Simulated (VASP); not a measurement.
Mg3Sb2 (a-la2o3) relaxed at rising pressure, in one space group throughout; other phases were not tried. The pressures are those reached. Computed with LDA (Ceperley-Alder, Perdew-Zunger), VASP's LDA PAW potentials (set 64) (plane waves; VASP).

| P (GPa) | V (Å³/atom) | k-mesh |
|---|---|---|
| -0.03 | 24.946 | 6×6×3 |
| 4.96 | 22.895 | 8×8×5 |
| 10.07 | 21.445 | 8×8×5 |
| 19.99 | 19.511 | 9×9×5 |
| 30.03 | 18.155 | 9×9×5 |

A change of mesh leaves a small step in the series.

**Question.** Fit an equation of state and predict the volume at 45.04 GPa.

**Answer.** Least squares on the third-order Birch-Murnaghan form, P = (3B0/2)(y⁷ − y⁵)[1 + (3/4)(B′ − 4)(y² − 1)] with y = (V0/V)^(1/3), gives V0 = 24.926 Å³/atom, B0 = 49 GPa and B′ = 4.1, and so 16.713 Å³/atom. The run gave 16.704 Å³/atom, -0.1 % from the fit.

Pressures at which the relaxation failed are left out.

The compound is Mg3Sb2 in the a-la2o3 structure.
